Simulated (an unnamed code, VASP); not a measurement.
# Hf2P2CO2 (blue phosphorene under Hf2CO2 MXene, AC): VASP beside the unnamed code

One calculation is typed for both programs; each brings its own data sets. How far apart do they land? Of the first pair: The structure shown is the start of the unnamed-code relaxation below; VASP solves that cell, so the two are compared at the walk's first step.

Main program and level: unnamed code; plane waves, with VASP 6.6.1 beside it; PBE with D3(BJ).

## 1. Set-up

The cell holds 7 atoms: 2 P, 2 O, 2 Hf and 1 C. Cell: a = 3.284 Å, b = 3.284 Å, c = 49.443 Å, α = 90.0°, β = 90.0°, γ = 120.0°. Vacuum lies along c.

Structure file:

```cif
data_structure
_symmetry_space_group_name_H-M 'P 1'
_symmetry_Int_Tables_number 1
_cell_length_a 3.2845
_cell_length_b 3.2845
_cell_length_c 49.4429
_cell_angle_alpha 90.000
_cell_angle_beta 90.000
_cell_angle_gamma 120.000
_cell_volume 461.93
loop_
_atom_site_label
_atom_site_type_symbol
_atom_site_fract_x
_atom_site_fract_y
_atom_site_fract_z
_atom_site_occupancy
P1 P 0.66667 0.33333 0.40653 1
P2 P 0.33333 0.66667 0.43161 1
O3 O 0.00000 0.00000 0.49330 1
O4 O 0.33333 0.66667 0.59347 1
Hf5 Hf 0.33333 0.66667 0.51714 1
Hf6 Hf 0.00000 0.00000 0.56963 1
C7 C 0.66667 0.33333 0.54338 1
```

## 2. The unnamed code: relaxation, PBE with D3(BJ)

The unnamed code runs on its default PAW (the set named soft_2) files.

The two programs are compared at the cell with which this relaxation starts, whose forces are those of its first step.

input.yaml reads:

```yaml
crystal:
  lattice:
    - [3.2845, 0.0, 0.0]
    - [-1.64225, 2.8444604387, 0.0]
    - [0.0, 0.0, 49.4429467946]
  atoms:
    - { symbol: P, position: [0.6666666667, 0.3333333333, 0.4065291675] }
    - { symbol: P, position: [0.3333333333, 0.6666666667, 0.4316085788] }
    - { symbol: O, position: [0.0, 0.0, 0.4932958406] }
    - { symbol: Hf, position: [0.3333333333, 0.6666666667, 0.5171358764] }
    - { symbol: C, position: [0.6666666667, 0.3333333333, 0.5433833365] }
    - { symbol: Hf, position: [0.0, 0.0, 0.5696307967] }
    - { symbol: O, position: [0.3333333333, 0.6666666667, 0.5934708325] }
  periodic: [true, true, false]
kpoints:
  mp_grid: { grid: [12, 12, 1] }
hamiltonian:
  xc: pbe
  dispersion: d3bj
scf:
  occupations: { method: fermi_dirac, width: 0.05 }
  convergence: { dr2_threshold: 1.0e-09 }
relax:
  f_tol: 0.004
  max_steps: 90
  cell: {}
output:
  write_potential: true
  write_density: true
  volumetric_format: npy
```

On the command line:

```bash
$ dft run input.yaml --threads 4 --pin off --max-ram 12288MiB --backend cpu --events-out ev --progress --plain --runs-dir out
```

Numbers of over 12 decimals in the logs are rounded to 6 here.

The program printed:

```text
Warning: relax.cell: scf.convergence.dr2_threshold = 1e-9 eV is looser than the 1.89040510664e-10 eV advised for a relaxation that steers and ends on the stress (1e-10 eV for each atom of the cell: 7, times the square of relax.cell.stress_2d_tol = 0.05 N/m over 19.2 Å (the atoms' height at the walk's start and 5 Å past either face), 2.598e-2 GPa, over a crystal's default 0.05). What an SCF threshold leaves in a stress goes as its square root, and in the free energy as the threshold itself, and one threshold admits the most on a small cell: [figures from the program's tests cut] Set scf.convergence.dr2_threshold to 1.89040510664e-10 eV or tighter. [rest of the remark cut]
Engine: dft, aarch64-unknown-linux-gnu
Pseudopotentials: kind: paw
Pseudopotential: P, paw, valence charge 5, recommended cutoff 420 eV (normal), P.paw
Pseudopotential: O, paw, valence charge 6, recommended cutoff 420 eV (normal), O.paw
Pseudopotential: Hf, paw, valence charge 26, recommended cutoff 420 eV (normal), Hf.paw
Pseudopotential: C, paw, valence charge 4, recommended cutoff 420 eV (normal), C.paw
Functional definition: PBE
  parameter kappa = 0.804
  parameter beta = 0.066725
  exchange = pbe_x(kappa = kappa, mu = beta*pi^2/3)
  correlation = pbe_c(beta = beta)
Crystal: 7 atoms, lattice volume = 461.927 Å³
Basis set: ecut = 420 eV, 9153 PW (Γ), exchange–correlation on 48×48×720 points (8 copies of the dense FFT grid, shifted against one another)
Bands: 47, of which v1, the nominal top of the filled ones, is band 39 counted from 1 (38 counted from 0)
Symmetry: 6 space group operations
Space group: P3m1 (ITA 156), of the structure as read, at distance tolerance 7.7e-5 Å
k-points: 19 of 144 (time reversal used)
Non-local potential: P, projectors of the file, l = 0: 2, l = 1: 2, l = 2: 2
Non-local potential: O, projectors of the file, l = 0: 2, l = 1: 2, l = 2: 1
Non-local potential: Hf, projectors of the file, l = 0: 3, l = 1: 2, l = 2: 2, l = 3: 3
Non-local potential: C, projectors of the file, l = 0: 2, l = 1: 2, l = 2: 1
PAW form: soft (Blöchl's): semilocal exchange-correlation on the pseudo side does not see the compensation charge
PAW one-centre angular grid: P, 110 points (default); XC on 64 Gauss nodes
PAW one-centre angular grid: O, 110 points (default); XC on 64 Gauss nodes
PAW one-centre angular grid: Hf, 590 points (default); XC on 64 Gauss nodes
PAW one-centre angular grid: C, 110 points (default); XC on 64 Gauss nodes
Initial density: superposition of atomic densities (neutral atoms: chi_scale 0, normalization atom), corrected by the library's trained network
Initial wavefunctions: pseudopotential atomic-orbital guess
Functional: x = pbe(κ = 0.804, μ = 0.219515), c = pbe(β = 0.066725)
SCF iter   1: F=—  HF=-34346.917972 eV  |F-HF|=—  |Δ(HF+E_count)|=         —  Δρ=2.59e-3  dr2=4.16e-1  ethr=1.77e-3  ⟨swp⟩=14.3  Hψ=6351  notcnv=0  defer=5
preconditioner: auto → Resta (q_TF=auto, 2.028 Å⁻¹)  ε∞=2.3  [insulator: Δε(μ)=0.808 eV  Ē_g=12.015 eV  σ=0.050 eV  W_gap=1.00  n_scr=30 (ndim 8)  ℏωp=13.6 eV  f_vac=0.748  D(μ)=0.00/eV (n_scr^D=0)  ε∞_Penn≈2.3  vacuum switching on, ρ_ref=1.0e-2 e/Å³]
SCF iter   2: F=—  HF=-34347.051033 eV  |F-HF|=—  |Δ(HF+E_count)|=   1.33e-1  Δρ=8.01e-3  dr2=1.04e1  ethr=5.33e-4  ⟨swp⟩=4.8  Hψ=1705  notcnv=0  defer=41  recentre
preconditioner: auto → LDOS  [metal: Δε(μ)=0.018 eV  Ē_g=12.308 eV  σ=0.050 eV  W_gap=0.09  n_scr=30 (ndim 8)  ℏωp=13.6 eV  f_vac=0.748  D(μ)=4.39/eV (n_scr^D=20)  β→1.0]
SCF iter   3: F=—  HF=-34346.904692 eV  |F-HF|=—  |Δ(HF+E_count)|=   1.46e-1  Δρ=1.84e-3  dr2=3.05e-1  ethr=5.33e-4  ⟨swp⟩=4.3  Hψ=1494  notcnv=0  defer=36
SCF iter   4: F=—  HF=-34346.882873 eV  |F-HF|=—  |Δ(HF+E_count)|=   2.18e-2  Δρ=1.44e-3  dr2=2.00e-1  ethr=3.91e-4  ⟨swp⟩=2.1  Hψ=1130  notcnv=0  defer=40
SCF iter   5: F=—  HF=-34346.860094 eV  |F-HF|=—  |Δ(HF+E_count)|=   2.28e-2  Δρ=6.64e-4  dr2=5.04e-2  ethr=2.56e-4  ⟨swp⟩=3.9  Hψ=1212  notcnv=0  defer=42
SCF iter   6: F=—  HF=-34346.899653 eV  |F-HF|=—  |Δ(HF+E_count)|=   3.96e-2  Δρ=2.82e-3  dr2=1.71e0  ethr=6.46e-5  ⟨swp⟩=3.8  Hψ=1864  notcnv=0  defer=45  recentre
SCF iter   7: F=—  HF=-34346.856887 eV  |F-HF|=—  |Δ(HF+E_count)|=   4.28e-2  Δρ=2.78e-4  dr2=1.47e-3  ethr=6.46e-5  ⟨swp⟩=3.1  Hψ=1352  notcnv=0  defer=45
[...]
iter 1 solved again at ethr=2.79e-7 eV; its pass at ethr=3.10e-3 eV (dr2=2.18e-4 eV) is discarded
SCF iter   1: F=—  HF=-34347.800823 eV  |F-HF|=—  |Δ(HF+E_count)|=         —  Δρ=1.67e-6  dr2=1.06e-8  ethr=2.79e-7  ⟨swp⟩=6.6  Hψ=10622  notcnv=0
eigensolver tolerance schedule: the retry pair's looser diagonalisation over-reported the residual by 20594.64 of it (diagonalisation noise at an unbounded share of the residual, at the tolerance the schedule requests for it); recorded, not acted on — ethr = c·dr2/N_el stays at c = 1.0e-1
SCF iter   2: F=—  HF=-34347.800690 eV  |F-HF|=—  |Δ(HF+E_count)|=   1.34e-4  Δρ=1.11e-6  dr2=6.53e-9  ethr=1.36e-11  ⟨swp⟩=7.4  Hψ=4698  notcnv=0
SCF iter   3: F=—  HF=-34347.800690 eV  |F-HF|=—  |Δ(HF+E_count)|=   1.61e-9  Δρ=6.00e-7  dr2=1.47e-9  ethr=8.37e-12  ⟨swp⟩=3.0  Hψ=1444  notcnv=0
SCF iter   4: F=-34347.800690 eV  HF=-34347.800690 eV  |F-HF|=2.33e-10  |Δ(HF+E_count)|=  2.62e-10  Δρ=3.37e-7  dr2=5.11e-10  ethr=1.28e-12  ⟨swp⟩=20.8  Hψ=9603  notcnv=0
SCF 11 converged in 4 iterations: F = -34347.800690 eV  dr2 = 5.11e-10
relax step  11: F+E_penalty+E_count = -34347.80068982 eV  Δ(F+E_penalty+E_count) = +6.892e-5 eV  max|allowed force component| = 3.691e-4 eV/Å  Δτ_max = 0.0000 Å  P = -0.002 N/m  Ω = 455.869 Å³  fix = [c, alpha, beta]  reactions: c -0.000 N/m  stress off target by 1.56e-3 N/m on what of the cell is left free  SCF on the basis re-selected at this cell (its energy is not comparable with the rows above)  (4 SCF iters)
basis re-selected at this cell: Δ(F+E_penalty+E_count) = +6.892e-5 eV, ΔP = -0.001 N/m vs the last step (what re-selecting the basis moved, of the pressure what is left beyond the Pulay correction that the steps carried, after the strain that the cell walked since its last selection, with what the two solves' SCF thresholds leave and, on support functions, any second-order correction that the steps lacked; it is no m [...]
WARN: The output density's exchange-correlation potential varies sharply where the density is thin. Do not read a vacuum level from v_tot or v_xc, or from such a field of the output density. On a cell that repeats whose density bears no net charge and no dipole along the vacuum's axis use v_es (v_loc + v_h of the components); under efield.dipole_correction with no amplitude use v_es + v_field, which holds any externa [...]
SCF converged after 4 iterations
Free energy (F): -34347.800690 eV
Harris-Foulkes:  -34347.800690 eV  (|F-HF|=2.33e-10)
Internal energy: -34347.800685 eV  (E = F + TS)
E sigma→0 (E₀):  -34347.800688 eV
Entropy (-TS):   -0.000005 eV (-0.001 meV/atom)
Fermi energy:    -4.917691 eV
--- Per-component energies (eV) ---
  E_band       = -1576.042053
  E_kinetic    = 1422.259235
  E_local      = -587877.348170  (includes V_loc(G=0)·N_el)
  E_nonlocal   = -2295.902345
  E_hartree    = 292661.113704
  E_xc         = -918.597252
  E_vxc        = -901.659147  (∫ρ·V_xc dr)
  E_paw        = -15408.761949  (= ΣΔE_a)
  E_vpaw       = 2754.383107  (= ΣTr[D̂ρ^β])
  E_aug_tail   = 0.004912  (compensation charges beyond the density's cutoff)
  E_ewald      = 278071.055567
  E_disp       = -1.624387  (pairwise vdW)
  E_smearing   = -0.000005  (= −TS)
  E_closure    = 0.000000  (closes the sum)
  Σ components = -34347.800690   (vs F -34347.800690, Δ=0.00e0)
--- Forces (eV/Å), atoms counted from 1 ---
  atom   1  P      0.00000000    -0.00000000    -0.00021661
  atom   2  P      0.00000000     0.00000000     0.00014110
  atom   3  O      0.00000000    -0.00000000    -0.00032164
  atom   4  Hf     0.00000000    -0.00000000     0.00036923
  atom   5  C      0.00000000    -0.00000000     0.00015623
  atom   6  Hf     0.00000000     0.00000000    -0.00008040
  atom   7  O      0.00000000     0.00000000    -0.00004721
  max |Σ_I F_I| component: 7.04e-7 eV/Å
--- 2D stress c σ (N/m, compression-positive) ---
       -0.001561      -0.000000       0.000000
       -0.000000      -0.001561       0.000000
        0.000000       0.000000      -0.000000
  P = ½ c Tr σ = -0.0016 N/m
--- Band table (eV; the first three rows and the last of 19) ---
  k-point 0: bands = [... 35 lower, -6.2968, -6.1125, -5.3572, -5.3572, -3.1029, -3.1029, -2.7480, -2.2847, ... 4 higher]
  k-point 1: bands = [... 35 lower, -6.5499, -6.1330, -5.8952, -5.6136, -3.1680, -2.7830, -2.6256, -2.5228, ... 4 higher]
  k-point 2: bands = [... 35 lower, -7.0948, -6.5216, -6.0672, -6.0605, -3.5511, -3.2147, -2.2058, -2.1730, ... 4 higher]
  k-point 18: bands = [... 35 lower, -7.9192, -7.8407, -7.8269, -7.7553, -3.9556, -2.7711, -1.9525, -1.7540, ... 4 higher]
  the weakly bound empty levels are not read free of the cell's end (no_gap_told)
--- Relaxed structure (9 steps of the walk, 9 accepted, 2 SCFs on fresh bases) ---
  F+E_penalty+E_count = -34347.80068982 eV   max|allowed force component| = 3.691e-4 eV/Å   (the final SCF, on the basis selected at the relaxed cell)
  cell:  # Å, volume = 455.8688 Å³
    - [3.262890, 0.0, 0]
    - [-1.631445, 2.825746, 0]
    - [0, 0, 49.4429467946]
  atoms:
    - { symbol: P, position: [0.666667, 0.333333, 0.412484] }
    - { symbol: P, position: [0.333333, 0.666667, 0.437532] }
    - { symbol: O, position: [-3.7007434153632567e-17, -1.8503717077623177e-17, 0.494391] }
    - { symbol: Hf, position: [0.333333, 0.666667, 0.513150] }
    - { symbol: C, position: [0.666667, 0.333333, 0.540972] }
    - { symbol: Hf, position: [-3.700743415363237e-17, -1.8503717077622462e-17, 0.568782] }
    - { symbol: O, position: [0.333333, 0.666667, 0.587744] }
```

The job ended after 2.8 min (4 threads of Arm Neoverse V1, shared host; peak memory 1 GiB).

In the SCF lines HF is the Harris–Foulkes energy and dr2 the Hartree energy of the density residual, in eV; the loop may stop once dr2 is under the threshold and the program's other checks hold. Hψ counts applications of the Hamiltonian.

[end of part 1 of 2]

[Lines on the potential files, build, host, timing and source positions are cut from VASP's logs without a mark.]

[Logs are printed without paths, hosts, clocks, repeated set-up lines and the standing remarks that a program may print on its own settings, such as how far it seeks lower states.]

[Hosts, paths, dates, database ids (printed as entryN), source tags and the programs' standing remarks are cut or masked in the printed files.]

[VASP runs that did not converge can be left out without a line of their own.]
